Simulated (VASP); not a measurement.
# AlPd2 (Pn-3m) in VASP: a series of runs

Runs on AlPd2. Level: r2SCAN. Tasks: single point, relaxation of cell and atoms.

Everything below comes from runs of VASP 6.6.1. Logs are shortened: lines on timing, memory, paths and dates and some standing lists are left out, and cuts for length are marked.

### Step 1. The structure

It takes space group Pn-3m (No. 224, cubic). The conventional cell has a = 5.195 Å, b = 5.195 Å, c = 5.195 Å, α = 90.00°, β = 90.00°, γ = 90.00°. Around Al (site symmetry -43m) lie 4 Pd at 2.25 Å. Pd (site symmetry -3m) has 2 Al at 2.25 Å as nearest neighbours.

The cell was built by a generator and needn't be a form met in nature.

### Step 2. Single point, r2SCAN

Contents of POSCAR:

```
AlPd2
1.0
    5.1949374309      0.0000000000      0.0000000000
    0.0000000000      5.1949374309      0.0000000000
    0.0000000000      0.0000000000      5.1949374309
Al Pd
2 4
Direct
    0.0000000000      0.0000000000      0.0000000000
    0.5000000000      0.5000000000      0.5000000000
    0.2500000000      0.2500000000      0.2500000000
    0.2500000000      0.7500000000      0.7500000000
    0.7500000000      0.7500000000      0.2500000000
    0.7500000000      0.2500000000      0.7500000000
```

Contents of INCAR.step1:

```
SYSTEM = AlPd2
ALGO = Normal ; EDIFF = 1E-4
ENCUT = 520 ; GGA = PE
ISMEAR = -1 ; LASPH = .True.
LCHARG = .False. ; LREAL = .False.
LWAVE = .True. ; NBANDS = 32
NELM = 60 ; PREC = Accurate
SIGMA = 0.1
```

Contents of INCAR.step2:

```
SYSTEM = AlPd2
ALGO = Normal ; EDIFF = 1E-7
ENCUT = 520 ; ISIF = 2
ISMEAR = -1 ; ISTART = 1
LASPH = .True. ; LCHARG = .False.
LMIXTAU = .True. ; LREAL = .False.
LWAVE = .False. ; METAGGA = R2SCAN
NBANDS = 32 ; NELM = 60
PREC = Accurate ; SIGMA = 0.1
```

Contents of KPOINTS:

```
k-points
0
Gamma
  4 4 4
  0 0 0
```

Potentials or basis: VASP PAW PBE potentials, release 64 (Al, Pd).

Launch:

```sh
$ cat potpaw_PBE.64/Al/POTCAR potpaw_PBE.64/Pd/POTCAR > POTCAR
$ cp INCAR.step1 INCAR
$ mpirun -np 1 vasp_std > vasp.out
$ cp INCAR.step2 INCAR
$ mpirun -np 1 vasp_std > vasp.out
```

OUTCAR:

```text
SYSTEM = AlPd2
   EDIFF = 1E-7
   ENCUT = 520
   ISIF = 2
   ISMEAR = -1
   ISTART = 1
   LASPH = .True.
   LREAL = .False.
   METAGGA = R2SCAN
   NELM = 60
   PREC = Accurate

 ion  position               nearest neighbor table
   1  0.000  0.000  0.000-   3 2.25   4 2.25   5 2.25   6 2.25
   2  0.500  0.500  0.500-   3 2.25   4 2.25   5 2.25   6 2.25
   3  0.250  0.250  0.250-   1 2.25   2 2.25
   4  0.250  0.750  0.750-   1 2.25   2 2.25
   5  0.750  0.750  0.250-   1 2.25   2 2.25
   6  0.750  0.250  0.750-   1 2.25   2 2.25

  LATTYP: Found a simple cubic cell.
 ALAT       =     5.1949374309

  Lattice vectors:

 A1 = (   5.1949374309,   0.0000000000,   0.0000000000)
 A2 = (   0.0000000000,   5.1949374309,   0.0000000000)
 A3 = (   0.0000000000,   0.0000000000,   5.1949374309)

Analysis of symmetry for initial positions (statically):
=====================================================================
 Subroutine PRICEL returns:
 Original cell was already a primitive cell.

 Routine SETGRP: Setting up the symmetry group for a
 simple cubic supercell.

 Subroutine GETGRP returns: Found 48 space group operations
 (whereof 24 operations were pure point group operations)
 out of a pool of 48 trial point group operations.

The static configuration has the point symmetry T_d .
 The point group associated with its full space group is O_h .

Analysis of symmetry for dynamics (positions and initial velocities):
=====================================================================
 Subroutine PRICEL returns:
 Original cell was already a primitive cell.

 Routine SETGRP: Setting up the symmetry group for a
 simple cubic supercell.

 Subroutine GETGRP returns: Found 48 space group operations
 (whereof 24 operations were pure point group operations)
 out of a pool of 48 trial point group operations.

The dynamic configuration has the point symmetry T_d .
 The point group associated with its full space group is O_h .

 Subroutine INISYM returns: Found 48 space group operations
 (whereof 24 operations are pure point group operations),
 and found     1 'primitive' translations

----------------------------------------------------------------------------------------

                                     Primitive cell

  volume of cell :     140.1977

  direct lattice vectors                    reciprocal lattice vectors
     5.194937431  0.000000000  0.000000000     0.192495100  0.000000000  0.000000000
     0.000000000  5.194937431  0.000000000     0.000000000  0.192495100  0.000000000
     0.000000000  0.000000000  5.194937431     0.000000000  0.000000000  0.192495100

  length of vectors
     5.194937431  5.194937431  5.194937431     0.192495100  0.192495100  0.192495100

  position of ions in fractional coordinates (direct lattice)
     0.000000000  0.000000000  0.000000000
     0.500000000  0.500000000  0.500000000
     0.250000000  0.250000000  0.250000000
     0.250000000  0.750000000  0.750000000
     0.750000000  0.750000000  0.250000000
     0.750000000  0.250000000  0.750000000

  ion indices of the primitive-cell ions
   primitive index   ion index
                 1           1
                 2           2
                 3           3
                 4           4
                 5           5
                 6           6

----------------------------------------------------------------------------------------

 KPOINTS: k-points

Automatic generation of k-mesh.
 Grid dimensions read from file:
 generate k-points for:    4    4    4

 Generating k-lattice:

  Cartesian coordinates                     Fractional coordinates (reciprocal lattice)
     0.048123775  0.000000000  0.000000000     0.250000000  0.000000000  0.000000000
     0.000000000  0.048123775  0.000000000     0.000000000  0.250000000  0.000000000
     0.000000000  0.000000000  0.048123775     0.000000000  0.000000000  0.250000000

  Length of vectors
     0.048123775  0.048123775  0.048123775

  Shift w.r.t. Gamma in fractional coordinates (k-lattice)
     0.000000000  0.000000000  0.000000000

 Subroutine IBZKPT returns following result:
 ===========================================

 Found     10 irreducible k-points:

 Following reciprocal coordinates:
            Coordinates               Weight
  0.000000  0.000000  0.000000      1.000000
  0.250000  0.000000  0.000000      6.000000
  0.500000  0.000000  0.000000      3.000000
  0.250000  0.250000  0.000000     12.000000
  0.500000  0.250000  0.000000     12.000000
  0.500000  0.500000  0.000000      3.000000
  0.250000  0.250000  0.250000      8.000000
  0.500000  0.250000  0.250000     12.000000
  0.500000  0.500000  0.250000      6.000000
  0.500000  0.500000  0.500000      1.000000
   k-points           NKPTS =     10   k-points in BZ     NKDIM =     10   number of bands    NBANDS=     32
   number of dos      NEDOS =    301   number of ions     NIONS =      6
   total plane-waves  NPLWV =  64000
   dimension x,y,z NGX =    40 NGY =   40 NGZ =   40
   dimension x,y,z NGXF=    80 NGYF=   80 NGZF=   80
   ions per type =               2   4
   NGX,Y,Z   is equivalent  to a cutoff of  12.80, 12.80, 12.80 a.u.
   NGXF,Y,Z  is equivalent  to a cutoff of  25.60, 25.60, 25.60 a.u.
 SYSTEM =  AlPd2
   PREC   = accura    normal or accurate (medium, high low for compatibility)
   ISTART =      1    job   : 0-new  1-cont  2-samecut
   ICHARG =      0    charge: 1-file 2-atom 10-const
   ISPIN  =      1    spin polarized calculation?
   LNONCOLLINEAR =      F non collinear calculations
   LSORBIT =      F    spin-orbit coupling
   LASPH  =      T    aspherical Exc in radial PAW
   ENCUT  =  520.0 eV  38.22 Ry    6.18 a.u.   9.66  9.66  9.66*2*pi/ulx,y,z
   NELM   =     60;   NELMIN=  2; NELMDL=  0     # of ELM steps
   EDIFF  = 0.1E-06   stopping-criterion for ELM
   LREAL  =      F    real-space projection
   EDIFFG = 0.1E-05   stopping-criterion for IOM
   NSW    =      0    number of steps for IOM
   IBRION =     -1    ionic relax: 0-MD 1-quasi-New 2-CG
   NFREE  =      0    steps in history (QN), initial steepest desc. (CG)
   ISIF   =      2    stress and relaxation
   ISYM   =      2    0-nonsym 1-usesym 2-fastsym
   POTIM  = 0.5000    time-step for ionic-motion
   TEBEG  =    0.0;   TEEND  =   0.0 temperature during run
   PSTRESS=    0.0 pullay stress
   NELECT =      46.0000    total number of electrons
   NUPDOWN=      -1.0000    fix difference up-down
   EMIN   =  10.00;   EMAX   =-10.00  energy-range for DOS
   EFERMI =   0.00;   METHOD = LEGACY
   ISMEAR =    -1;   SIGMA  =   0.10  broadening in eV -4-tet -1-fermi 0-gaus
   EFERMI_NEDOS =   21; number of points for ismear=-14 and -15
   IALGO  =     38    algorithm
   IMIX   =      4    mixing-type and parameters
     AMIX     =   0.40;   BMIX     =  1.00
     AMIX_MAG =   1.60;   BMIX_MAG =  1.00
  volume/ion in A,a.u.               =      23.37       157.68
  Fermi-wavevector in a.u.,A,eV,Ry     =   1.129138  2.133762 17.346791  1.274953
  Thomas-Fermi vector in A             =   2.265831
   LORBIT       =      0    0 simple, 1 ext, 2 COOP (PROOUT), +10 PAW based schemes
   METAGGA = R2SCAN    functional components
   LHFCALC =     F    Hartree Fock is set to
   AEXX    =    0.0000 exact exchange contribution
   IVDW    =     0    specifies the selected vdW correction
   LEPSILON=     F    determine dielectric tensor
   LRPA    =     F    only Hartree local field effects (RPA)
 non-spin polarized calculation
  energy-cutoff  :      520.00
  volume of cell :      140.20
 maximum number of plane-waves:      3840
 NGX is ok and might be reduce to    40
   NGX = 19   NGY = 19   NGZ = 19

 number of electron      46.0000034 magnetization

 Free energy of the ion-electron system (eV)
  ---------------------------------------------------
  ext. energy  EPLUGINS =         0.00000000
  ---------------------------------------------------
  free energy    TOTEN  =      -100.76257264 eV

  energy without entropy =     -100.66425735  energy(sigma->0) =     -100.71341500

 E-fermi :   4.0610     XC(G=0): -10.2014

 val. band max:        4.0020436075   @ k =   0.5000   0.2500   0.0000
 cond. band min:       4.1598726852   @ k =   0.2500   0.0000   0.0000
 fundamental gap:      0.1578290777
 Fermi energy:         4.0610202430

 k-point     1 :       0.0000    0.0000    0.0000
  band No.  band energies     occupation
      1      -3.5493      2.00000
      2      -0.3571      2.00000
      3      -0.3571      2.00000
      4      -0.3571      2.00000
      5       0.5373      2.00000
      6       0.8225      2.00000
[... 24 lines left out ...]
     31      11.9780      0.00000
     32      11.9780      0.00000

 k-point     2 :       0.2500    0.0000    0.0000
  band No.  band energies     occupation
      1      -3.2450      2.00000
      2      -1.2164      2.00000
      3      -0.1590      2.00000
      4      -0.1590      2.00000
      5       0.6149      2.00000
      6       0.8915      2.00000
[... 24 lines left out ...]
     31      10.4723      0.00000
     32      11.0970      0.00000

 k-point     3 :       0.5000    0.0000    0.0000
  band No.  band energies     occupation
      1      -2.3969      2.00000
      2      -2.3969      2.00000
      3       0.1820      2.00000
      4       0.1820      2.00000
      5       0.6307      2.00000
      6       0.6307      2.00000
[... 24 lines left out ...]
     31      11.4572      0.00000
     32      11.4572      0.00000

 k-point     4 :       0.2500    0.2500    0.0000
  band No.  band energies     occupation
      1      -2.9842      2.00000
      2      -1.5143      2.00000
      3      -0.1839      2.00000
      4      -0.0240      2.00000
      5       0.6186      2.00000
      6       0.8292      2.00000
[... 24 lines left out ...]
     31       9.4892      0.00000
     32      10.7037      0.00000

 k-point     5 :       0.5000    0.2500    0.0000
  band No.  band energies     occupation
      1      -2.2970      2.00000
      2      -2.2970      2.00000
      3       0.0808      2.00000
      4       0.0808      2.00000
      5       0.6845      2.00000
      6       0.6845      2.00000
[... 24 lines left out ...]
     31      10.0351      0.00000
     32      10.0351      0.00000

 k-point     6 :       0.5000    0.5000    0.0000
  band No.  band energies     occupation
      1      -2.1885      2.00000
      2      -2.1885      2.00000
      3       0.0149      2.00000
      4       0.0149      2.00000
      5       0.7585      2.00000
      6       0.7585      2.00000
[... 24 lines left out ...]
     31       9.2024      0.00000
     32       9.2024      0.00000

 k-point     7 :       0.2500    0.2500    0.2500
  band No.  band energies     occupation
      1      -2.8379      2.00000
      2      -1.5637      2.00000
      3      -0.1012      2.00000
      4      -0.1012      2.00000
      5       0.5758      2.00000
      6       1.0287      2.00000
[... 24 lines left out ...]
     31       9.7813      0.00000
     32      10.4243      0.00000

 k-point     8 :       0.5000    0.2500    0.2500
  band No.  band energies     occupation
      1      -2.6489      2.00000
      2      -1.6898      2.00000
      3      -0.0315      2.00000
      4      -0.0027      2.00000
      5       0.5763      2.00000
      6       0.8913      2.00000
[... 24 lines left out ...]
     31      10.3743      0.00000
     32      10.5226      0.00000

 k-point     9 :       0.5000    0.5000    0.2500
  band No.  band energies     occupation
      1      -2.7537      2.00000
      2      -1.2499      2.00000
      3      -0.0991      2.00000
      4      -0.0991      2.00000
      5       0.5284      2.00000
      6       0.9586      2.00000
[... 24 lines left out ...]
     31      10.5931      0.00000
     32      10.8203      0.00000

 k-point    10 :       0.5000    0.5000    0.5000
  band No.  band energies     occupation
      1      -2.9391      2.00000
      2      -0.1853      2.00000
      3      -0.1853      2.00000
      4      -0.1853      2.00000
      5      -0.0556      2.00000
      6       1.0628      2.00000
[... 24 lines left out ...]
     31      11.1604      0.00000
     32      12.7978      0.00000

------------------------ aborting loop because EDIFF is reached ----------------------------------------

  FORCE on cell =-STRESS in cart. coord.  units (eV):
  Direction    XX          YY          ZZ          XY          YZ          ZX
  --------------------------------------------------------------------------------------
  -------------------------------------------------------------------------------------
  Total        0.1415436      0.1415436      0.1415436      0.0000000      0.0000000     -0.0000000
  in kB        1.6175576      1.6175576      1.6175576      0.0000000      0.0000000     -0.0000000
  external PRESSURE =       1.6175576 kB  Pullay stress =       0.0000000 kB

 VOLUME and BASIS-vectors are now :
 -----------------------------------------------------------------------------
  energy-cutoff  :      520.00
  volume of cell :      140.20
      direct lattice vectors                 reciprocal lattice vectors
     5.194937431  0.000000000  0.000000000     0.192495100  0.000000000  0.000000000
     0.000000000  5.194937431  0.000000000     0.000000000  0.192495100  0.000000000
     0.000000000  0.000000000  5.194937431     0.000000000  0.000000000  0.192495100

 POSITION                                       TOTAL-FORCE (eV/Angst)
 -----------------------------------------------------------------------------------
      0.00000      0.00000      0.00000        -0.000000      0.000000     -0.000000
      2.59747      2.59747      2.59747        -0.000000     -0.000000     -0.000000
      1.29873      1.29873      1.29873         0.000000     -0.000000     -0.000000
      1.29873      3.89620      3.89620        -0.000000      0.000000      0.000000
      3.89620      3.89620      1.29873        -0.000000     -0.000000     -0.000000
      3.89620      1.29873      3.89620         0.000000      0.000000     -0.000000
 -----------------------------------------------------------------------------------
    total drift:                                0.000000      0.000000      0.000000

  FREE ENERGIE OF THE ION-ELECTRON SYSTEM (eV)
  ---------------------------------------------------
  free  energy   TOTEN  =      -100.7625726445 eV

  energy  without entropy=     -100.6642573472  energy(sigma->0) =     -100.71341500
```

It took 75 s on 1 thread of Intel Xeon 6975P-C (Granite Rapids), shared host; peak memory 0.27 GiB.

What came out:

```
Free energy            : -100.7626 eV
Pressure               : 0.2 GPa
Band gap on the k mesh : none (metal or under the smearing width)
```

Caveat: the PAW data sets were made with another functional, which shifts forces and pressure a little.

### Step 3. Single point, r2SCAN

POSCAR, as its differences from that of step 2:

```diff
@@ -2,5 +2,5 @@
 1.0
-    5.1949374309      0.0000000000      0.0000000000
-    0.0000000000      5.1949374309      0.0000000000
-    0.0000000000      0.0000000000      5.1949374309
+    5.1949372376      0.0000000000      0.0000000000
+    0.0000000000      5.1949372376      0.0000000000
+    0.0000000000      0.0000000000      5.1949372376
 Al Pd
```

Contents of INCAR.step1:

```
SYSTEM = AlPd2
ALGO = Normal
EDIFF = 1E-4
ENCUT = 520
GGA = PE
ISMEAR = -1
LASPH = .True.
LCHARG = .False.
LREAL = .False.
LWAVE = .True.
NBANDS = 32
NELM = 100
PREC = Accurate
SIGMA = 0.1
```

Contents of INCAR.step2:

```
SYSTEM = AlPd2
ALGO = Normal
EDIFF = 1E-6
ENCUT = 520
ISIF = 2
ISMEAR = -1
ISTART = 1
LASPH = .True.
LCHARG = .False.
LMIXTAU = .True.
LREAL = .False.
LWAVE = .False.
METAGGA = R2SCAN
NBANDS = 32
NELM = 100
PREC = Accurate
SIGMA = 0.1
```

KPOINTS is that of step 2.

Potentials or basis: VASP PAW PBE potentials, release 64 (Al, Pd).

Launch:

```sh
$ cat potpaw_PBE.64/Al/POTCAR potpaw_PBE.64/Pd/POTCAR > POTCAR
$ cp INCAR.step1 INCAR
$ mpirun -np 1 vasp_std > vasp.out
$ cp INCAR.step2 INCAR
$ mpirun -np 1 vasp_std > vasp.out
```

Run time: 72 s. Hardware: 1 thread of Intel Xeon 6975P-C (Granite Rapids), shared host; peak memory 0.26 GiB.

The run converged. Its results:

| Property | Result |
| --- | --- |
| Free energy | -100.7626 eV |
| Pressure | 0.2 GPa |
| Band gap on the k mesh | none (metal or under the smearing width) |

Levels at points of the mesh, in eV from the Fermi level:
| k point | band 21 | band 22 | band 23 | band 24 | band 25 | band 26 |
| --- | --- | --- | --- | --- | --- | --- |
| (0.00, 0.00, 0.00) | -1.18 | -1.18 | 1.85 | 1.85 | 2.08 | 2.08 |
| (0.50, 0.00, 0.00) | -1.34 | -1.34 | 0.56 | 0.56 | 1.92 | 1.92 |
| (0.50, 0.50, 0.00) | -1.06 | -1.06 | -0.91 | -0.91 | 2.57 | 2.57 |
| (0.50, 0.50, 0.50) | -1.24 | -0.61 | -0.61 | -0.61 | 0.40 | 0.79 |

Caveat: the PAW data sets were made with another functional, which shifts forces and pressure a little.

### Step 4. Relaxation of cell and atoms, r2SCAN

This run uses another cell than the first one, of 16.34 Å³/atom, 0.699 times its volume.

POSCAR, as its differences from that of step 3:

```diff
@@ -2,5 +2,5 @@
 1.0
-    5.1949372376      0.0000000000      0.0000000000
-    0.0000000000      5.1949372376      0.0000000000
-    0.0000000000      0.0000000000      5.1949372376
+    4.6108810000      0.0000000000      0.0000000000
+    0.0000000000      4.6108810000      0.0000000000
+    0.0000000000      0.0000000000      4.6108810000
 Al Pd
```

Contents of INCAR.step1:

```
PREC = Accurate ; ENCUT = 600
ISMEAR = -1 ; SIGMA = 0.1
LREAL = False ; LASPH = True
NELM = 100 ; GGA = PE
ALGO = Normal ; EDIFF = 1E-4
LWAVE = True ; LCHARG = False
```

Contents of INCAR.step2:

```
PREC = Accurate ; ENCUT = 600
EDIFF = 1E-7 ; ISMEAR = -1
SIGMA = 0.1 ; LREAL = False
LASPH = True ; NELM = 100
ALGO = Normal ; ISIF = 3
LWAVE = False ; LCHARG = False
METAGGA = R2SCAN ; LMIXTAU = True
IBRION = 2 ; NSW = 60
EDIFFG = -0.01 ; ISTART = 1
```

Contents of KPOINTS:

```
regular mesh
0
Gamma
  4 4 4
```

Launch:

```sh
$ cat potpaw_PBE.64/Al/POTCAR potpaw_PBE.64/Pd/POTCAR > POTCAR
$ cp INCAR.step1 INCAR
$ mpirun -np 1 vasp_std > vasp.out
$ cp INCAR.step2 INCAR
$ mpirun -np 1 vasp_std > vasp.out
```

Run time: 8.8 min. Hardware: 1 thread of AMD EPYC 9R14 (Zen 4), shared host; peak memory 0.24 GiB.

The run converged. Its results:

| Property | Result |
| --- | --- |
| Free energy | -100.7499 eV |
| Relaxed volume | 23.45 Å³/atom |
| Relaxed cell | a = 5.201 Å, b = 5.201 Å, c = 5.201 Å, α = 90.00°, β = 90.00°, γ = 90.00° |
| Space group after relaxing (to 0.05 Å) | Pn-3m (No. 224) |
| Energy gained by relaxing | 696.4 meV/atom |
| Ionic steps | 5 |
| Pressure after relaxing | 0.0 GPa |
| Band gap on the k mesh | none (metal or under the smearing width) |

The path:
```
step  energy change (eV)  largest force (eV/Å)  pressure (GPa)  volume (Å³)
   1              0.0000                0.0000           43.75        98.03
   2             -3.1845                0.0000           -7.40       175.92
   3             -4.1774                0.0000            0.35       139.81
   4             -4.1783                0.0000           -0.12       141.02
   5             -4.1784                0.0000            0.00       140.69
```

Final structure:
```
CELL_PARAMETERS angstrom
5.20104 0.00000 0.00000
0.00000 5.20104 0.00000
0.00000 0.00000 5.20104
ATOMIC_POSITIONS crystal
Al 0.00000 0.00000 0.00000
Al 0.50000 0.50000 0.50000
Pd 0.25000 0.25000 0.25000
Pd 0.25000 0.75000 0.75000
Pd 0.75000 0.75000 0.25000
Pd 0.75000 0.25000 0.75000
```

Levels at points of the mesh, in eV from the Fermi level:
```tsv
k point	band 20	band 21	band 22	band 23	band 24	band 25	band 26	band 27
(0.00, 0.00, 0.00)	-1.18	-1.18	-1.18	1.86	1.86	2.07	2.07	2.07
(0.50, 0.00, 0.00)	-1.66	-1.34	-1.34	0.55	0.55	1.91	1.91	3.11
(0.50, 0.50, 0.00)	-1.54	-1.06	-1.06	-0.91	-0.91	2.56	2.56	3.54
(0.50, 0.50, 0.50)	-1.24	-1.24	-0.60	-0.60	-0.60	0.39	0.79	0.79
```

Caveat: the volume moved by over 15 % at a fixed basis, so the end points are rough; the PAW data sets were made with another functional, which shifts forces and pressure a little.
